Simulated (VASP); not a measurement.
Calculation: r2SCAN meta-GGA with spin-orbit coupling, VASP's PBE PAW potentials (set 64) (plane waves; VASP).

The input files of a VASP run:

**INCAR**
```
! general
SYSTEM     = VO
PREC       = Accurate
ENCUT      = 520
LREAL      = F
LASPH      = T

! electronic loop
EDIFF      = 1E-6
NELM       = 100
ALGO       = Normal
LMAXMIX    = 4
LMIXTAU    = T

! smearing
ISMEAR     = 0
SIGMA      = 0.05

! functional
METAGGA    = R2SCAN
GGA_COMPAT = F

! spin
LSORBIT    = T

! output
LWAVE      = F
LCHARG     = F
LORBIT     = 11
```

File KPOINTS:
```
Automatic
0
gamma
  13 13 13
```

KPOINTS_OPT:
```
k-points along high-symmetry lines
7
Line-mode
Reciprocal
  0.000000   0.000000   0.000000 ! GAMMA
  0.500000   0.500000   0.500000 ! T

  0.500000   0.500000   0.500000 ! T
  0.749378   0.250622   0.500000 ! H_2

  0.500000  -0.250622   0.250622 ! H_0
  0.500000   0.000000   0.000000 ! L

  0.500000   0.000000   0.000000 ! L
  0.000000   0.000000   0.000000 ! GAMMA

  0.000000   0.000000   0.000000 ! GAMMA
  0.375311  -0.375311   0.000000 ! S_0

  0.624689   0.000000   0.375311 ! S_2
  0.500000   0.000000   0.500000 ! F

  0.500000   0.000000   0.500000 ! F
  0.000000   0.000000   0.000000 ! GAMMA
```

File POSCAR:
```
VO
3.0903640
  0.5000066857   0.2886788389   0.8164911202
 -0.5000066857   0.2886788389   0.8164911202
  0.0000000000  -0.5773580015   0.8164911204
V O
1 1
direct
  1.0000000000   1.0000000000   1.0000000000
  0.5000000000   0.5000000000   0.5000000000
```

POTCAR, in this order: V_sv O (PBE.64 set). Program: vasp_ncl. The INCAR's line for the spin-polarised start is left out here.

The run wrote:

OSZICAR:
```
       N       E                     dE             d eps       ncg     rms          rms(c)
DAV:   1     0.233107912533E+03    0.23311E+03   -0.10827E+04 20800   0.156E+03
DAV:   2    -0.136369779870E+02   -0.24674E+03   -0.23763E+03 21488   0.499E+02
DAV:   3    -0.307969980060E+02   -0.17160E+02   -0.16722E+02 24016   0.138E+02
DAV:   4    -0.311031102028E+02   -0.30611E+00   -0.30355E+00 22292   0.186E+01
DAV:   5    -0.311059847843E+02   -0.28746E-02   -0.28736E-02 22976   0.189E+00    0.200E+01
DAV:   6    -0.235425670425E+02    0.75634E+01   -0.26134E+01 24660   0.608E+01    0.110E+01
DAV:   7    -0.239103496144E+02   -0.36778E+00   -0.27217E+00 21496   0.249E+01    0.575E+00
DAV:   8    -0.240969792325E+02   -0.18663E+00   -0.38976E-01 21632   0.877E+00    0.350E+00
DAV:   9    -0.240907701849E+02    0.62090E-02   -0.18364E-01 21224   0.596E+00    0.182E+00
DAV:  10    -0.241152278877E+02   -0.24458E-01   -0.94762E-02 21440   0.427E+00    0.632E-01
DAV:  11    -0.241190550887E+02   -0.38272E-02   -0.67459E-03 21420   0.120E+00    0.443E-01
DAV:  12    -0.241168652783E+02    0.21898E-02   -0.85555E-03 21128   0.125E+00    0.282E-01
DAV:  13    -0.241201386870E+02   -0.32734E-02   -0.70759E-03 20868   0.120E+00    0.112E-01
DAV:  14    -0.241200489403E+02    0.89747E-04   -0.29004E-03 20948   0.766E-01    0.774E-02
DAV:  15    -0.241200721729E+02   -0.23233E-04   -0.26970E-03 20832   0.744E-01    0.666E-02
DAV:  16    -0.241206265324E+02   -0.55436E-03   -0.11883E-02 20808   0.158E+00    0.787E-02
DAV:  17    -0.241199634477E+02    0.66308E-03   -0.14834E-02 20792   0.182E+00    0.612E-02
DAV:  18    -0.241198356347E+02    0.12781E-03   -0.11857E-03 20904   0.580E-01    0.302E-02
DAV:  19    -0.241199272123E+02   -0.91578E-04   -0.20530E-03 20824   0.658E-01    0.287E-02
DAV:  20    -0.241200465628E+02   -0.11935E-03   -0.22401E-03 20808   0.660E-01    0.316E-02
DAV:  21    -0.241200228702E+02    0.23693E-04   -0.53024E-04 20856   0.321E-01    0.249E-02
DAV:  22    -0.241199868578E+02    0.36012E-04   -0.32056E-04 20852   0.254E-01    0.218E-02
DAV:  23    -0.241199642245E+02    0.22633E-04   -0.16441E-04 20980   0.177E-01    0.112E-02
DAV:  24    -0.241199603818E+02    0.38427E-05   -0.12769E-04 20844   0.156E-01    0.507E-03
DAV:  25    -0.241199611481E+02   -0.76626E-06   -0.90108E-06 21480   0.398E-02
   1 F= -.24119961E+02 E0= -.24119243E+02  d E =-.143551E-02  mag=    -0.0000    -0.0000     2.9340
       N       E                     dE             ncg
```

### OUTCAR
```
------------------------ aborting loop because EDIFF is reached ----------------------------------------
  FORCE on cell =-STRESS in cart. coord.  units (eV):
  Direction    XX          YY          ZZ          XY          YZ          ZX
  --------------------------------------------------------------------------------------
  Total        0.0129055      0.0129055      0.0126986      0.0000005     -0.0000000      0.0000000
  in kB        0.9907489      0.9907485      0.9748656      0.0000347     -0.0000001      0.0000000
  external PRESSURE =       0.9854543 kB  Pullay stress =       0.0000000 kB
  volume of cell :       20.87
      direct lattice vectors                 reciprocal lattice vectors
     1.545202661  0.892122691  2.523254764     0.323582150  0.186820273  0.132104534
    -1.545202661  0.892122691  2.523254764    -0.323582150  0.186820273  0.132104534
     0.000000000 -1.784246383  2.523254765     0.000000000 -0.373640545  0.132104460
 POSITION                                       TOTAL-FORCE (eV/Angst)
 -----------------------------------------------------------------------------------
      0.00000      0.00000      0.00000         0.000000      0.000000     -0.000000
      0.00000     -0.00000      3.78488        -0.000000      0.000000      0.000000
 -----------------------------------------------------------------------------------
    total drift:                               -0.000000     -0.000000     -0.000000
  FREE ENERGIE OF THE ION-ELECTRON SYSTEM (eV)
  ---------------------------------------------------
  free  energy   TOTEN  =       -24.1199611481 eV

  energy  without entropy=      -24.1185256422  energy(sigma->0) =      -24.11924340

 total charge

# of ion       s       p       d       tot
------------------------------------------
    1        2.143   6.125   3.156  11.424
    2        1.546   3.527   0.000   5.072
--------------------------------------------------
tot          3.689   9.652   3.156  16.497

 magnetization (x)

# of ion       s       p       d       tot
------------------------------------------
    1        0.000   0.000   0.000   0.000
    2        0.000   0.000   0.000   0.000
--------------------------------------------------
tot          0.000   0.000   0.000   0.000

 magnetization (y)

# of ion       s       p       d       tot
------------------------------------------
    1       -0.000  -0.000  -0.000  -0.000
    2       -0.000  -0.000   0.000  -0.000
--------------------------------------------------
tot         -0.000  -0.000  -0.000  -0.000

 magnetization (z)

# of ion       s       p       d       tot
------------------------------------------
    1        0.016   0.010   2.586   2.612
    2        0.003   0.081   0.000   0.083
--------------------------------------------------
tot          0.019   0.090   2.586   2.695

 Ion:    1  E_soc:     -0.0164020

 Ion:    2  E_soc:     -0.0001801
```
(Selected blocks of OUTCAR.)

File OUTCAR:
```
 val. band max:        9.6409894643   @ k =   0.3846   0.4615  -0.0769

 cond. band min:       9.6489877203   @ k =   0.4615   0.4615   0.0000


 Fermi energy:         9.6458605313

 k-point     1 :       0.0000    0.0000    0.0000
  band No.  band energies     occupation
      1     -57.9619      1.00000
      2     -54.9096      1.00000
      3     -31.0505      1.00000
      4     -30.7857      1.00000
      5     -30.4616      1.00000
      6     -27.8284      1.00000
      7     -27.5640      1.00000
      8     -27.3348      1.00000
      9     -12.8210      1.00000
     10     -12.5747      1.00000
     11       4.6692      1.00000
     12       4.6837      1.00000
     13       4.7006      1.00000
     14       4.8839      1.00000
     15       4.8986      1.00000
     16       4.9115      1.00000
     17       7.5922      1.00000
     18       7.6048      1.00000
     19       7.6160      1.00000
     20      10.1782      0.00000
     21      10.3695      0.00000
     22      10.3696      0.00000
     23      11.4809      0.00000
     24      11.4932      0.00000
     25      11.5007      0.00000
     26      11.6308      0.00000
     27      11.6310      0.00000
     28      11.6792      0.00000

 k-point     2 :       0.0769    0.0000   -0.0000
  band No.  band energies     occupation
      1     -57.9599      1.00000
      2     -54.9075      1.00000
      3     -31.0585      1.00000
      4     -30.7890      1.00000
      5     -30.4700      1.00000
      6     -27.8379      1.00000
      7     -27.5677      1.00000
      8     -27.3446      1.00000
      9     -12.7636      1.00000
     10     -12.5163      1.00000
     11       4.2863      1.00000
     12       4.5230      1.00000
     13       4.5343      1.00000
     14       4.5964      1.00000
     15       4.7672      1.00000
     16       4.7763      1.00000
     17       7.6889      1.00000
     18       7.7006      1.00000
     19       7.7138      1.00000
     20      10.5410      0.00000
...
```

The run has a spin-polarised start. With one V atom in the cell, only ferromagnetic order is possible; antiferromagnetic orders, which need a larger cell, weren't compared and may lie lower. The result is a metal: the small distance between the printed band edges comes from the finite k-mesh and isn't a gap.

The structure comes from a computed database's VO entry (R-3m); how it stands against other phases isn't given here. It was relaxed first. The relaxed cell has space group Fm-3m.
